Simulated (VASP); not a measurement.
Calculation: PBE GGA, VASP's PBE PAW potentials (set 64) (plane waves; VASP).

The input files of a VASP run:

INCAR:
```
NSW = 60
SIGMA = 0.1   # width (eV)
SYSTEM = Li
EDIFF = 1E-6
LWAVE = .FALSE.
LREAL = .FALSE.   # projection in real space or not
ISIF = 3
GGA = PE
ALGO = Normal   # blocked Davidson
ENCUT = 520   # plane-wave cut-off (eV)
EDIFFG = -0.01   # ionic stop
IBRION = 2
LCHARG = .FALSE.
PREC = Accurate
NELM = 100   # most electronic steps
ISMEAR = 1   # Methfessel-Paxton
LASPH = .TRUE.
```

### KPOINTS
```
K-points
0
gamma
 13 13 13
0 0 0
```

**POSCAR**
```
Li
1
   -1.7450000000     1.7450000000     1.7450000000
    1.7450000000    -1.7450000000     1.7450000000
    1.7450000000     1.7450000000    -1.7450000000
Li
1
Direct
  0.0000000000   0.0000000000   0.0000000000
```

POTCAR, in this order: Li_sv (PBE.64 set). Program: vasp_std.

The resulting files:

### OSZICAR
```
       N       E                     dE             d eps       ncg     rms          rms(c)
DAV:   1     0.524539526777E+00    0.52454E+00   -0.70185E+02   845   0.415E+02
DAV:   2    -0.181083171601E+01   -0.23354E+01   -0.22638E+01  1200   0.588E+01
DAV:   3    -0.190281582015E+01   -0.91984E-01   -0.91959E-01  1065   0.841E+00
DAV:   4    -0.190542181919E+01   -0.26060E-02   -0.25938E-02  1120   0.123E+00
DAV:   5    -0.190544870618E+01   -0.26887E-04   -0.26887E-04  1045   0.113E-01    0.242E-01
DAV:   6    -0.190429322319E+01    0.11555E-02   -0.28086E-04  1385   0.111E-01    0.138E-01
DAV:   7    -0.190372144112E+01    0.57178E-03   -0.68869E-04  1545   0.168E-01    0.275E-02
DAV:   8    -0.190372242113E+01   -0.98001E-06   -0.18643E-05   875   0.372E-02    0.192E-03
DAV:   9    -0.190371997489E+01    0.24462E-05   -0.64236E-07   655   0.119E-02    0.414E-04
DAV:  10    -0.190371910761E+01    0.86728E-06   -0.76532E-08   465   0.437E-03
   1 F= -.19037191E+01 E0= -.19037160E+01  d E =-.190372E+01
       N       E                     dE             d eps       ncg     rms          rms(c)
DAV:   1    -0.190512617522E+01   -0.14062E-02   -0.12761E-02  1205   0.121E+00    0.236E-01
DAV:   2    -0.190504865550E+01    0.77520E-04   -0.24775E-03  1045   0.427E-01    0.166E-01
DAV:   3    -0.190483950433E+01    0.20915E-03   -0.77356E-04  1565   0.185E-01    0.799E-02
DAV:   4    -0.190481823563E+01    0.21269E-04   -0.89785E-05  1500   0.821E-02    0.590E-03
DAV:   5    -0.190482168445E+01   -0.34488E-05   -0.34567E-06   715   0.192E-02    0.288E-03
DAV:   6    -0.190482373950E+01   -0.20551E-05   -0.48520E-07   450   0.761E-03    0.190E-04
DAV:   7    -0.190482366424E+01    0.75258E-07   -0.11849E-07   435   0.481E-03
   2 F= -.19048237E+01 E0= -.19048211E+01  d E =-.110456E-02
       N       E                     dE             d eps       ncg     rms          rms(c)
DAV:   1    -0.190822224028E+01   -0.33985E-02   -0.11024E-01  1140   0.375E+00    0.680E-01
DAV:   2    -0.190812460418E+01    0.97636E-04   -0.27076E-02  1045   0.146E+00    0.501E-01
DAV:   3    -0.190672973230E+01    0.13949E-02   -0.83132E-03  1605   0.616E-01    0.328E-01
DAV:   4    -0.190617191356E+01    0.55782E-03   -0.12716E-03  1585   0.297E-01    0.136E-02
DAV:   5    -0.190619033122E+01   -0.18418E-04   -0.26033E-05   865   0.645E-02    0.832E-03
DAV:   6    -0.190619815145E+01   -0.78202E-05   -0.43793E-06   990   0.192E-02    0.665E-04
DAV:   7    -0.190619796886E+01    0.18259E-06   -0.22134E-07   430   0.578E-03
   3 F= -.19061980E+01 E0= -.19061972E+01  d E =-.247886E-02
```

**OUTCAR**
```
------------------------ aborting loop because EDIFF is reached ----------------------------------------
  FORCE on cell =-STRESS in cart. coord.  units (eV):
  Direction    XX          YY          ZZ          XY          YZ          ZX
  --------------------------------------------------------------------------------------
  Total        0.0017508      0.0017508      0.0017508     -0.0000000      0.0000000     -0.0000000
  in kB        0.1392454      0.1392454      0.1392454     -0.0000000      0.0000000     -0.0000000
  external PRESSURE =       0.1392454 kB  Pullay stress =       0.0000000 kB
  volume of cell :       20.14
      direct lattice vectors                 reciprocal lattice vectors
    -1.714096331  1.714096331  1.714096331     0.000000000  0.291698892  0.291698892
     1.714096331 -1.714096331  1.714096331     0.291698892  0.000000000  0.291698892
     1.714096331  1.714096331 -1.714096331     0.291698892  0.291698892  0.000000000
 POSITION                                       TOTAL-FORCE (eV/Angst)
 -----------------------------------------------------------------------------------
      0.00000      0.00000     -0.00000         0.000000     -0.000000      0.000000
 -----------------------------------------------------------------------------------
    total drift:                               -0.000000     -0.000000      0.000000
  FREE ENERGIE OF THE ION-ELECTRON SYSTEM (eV)
  ---------------------------------------------------
  free  energy   TOTEN  =        -1.9061979689 eV

  energy  without entropy=       -1.9061955710  energy(sigma->0) =       -1.90619717

 reached required accuracy - stopping structural energy minimisation
```
(Selected blocks of OUTCAR.)

File CONTCAR:
```
Li
   1.00000000000000
    -1.7140963307426829    1.7140963307426829    1.7140963307426829
     1.7140963307426829   -1.7140963307426829    1.7140963307426829
     1.7140963307426829    1.7140963307426829   -1.7140963307426829
  Li
     1
Direct
     0.0000000000000000    0.0000000000000000    0.0000000000000000
```

Energy and stress use the plane-wave basis of the starting cell.

The compound is Li in the bcc structure. This run relaxes it. Symmetry was kept, so distortions that lower it aren't found.
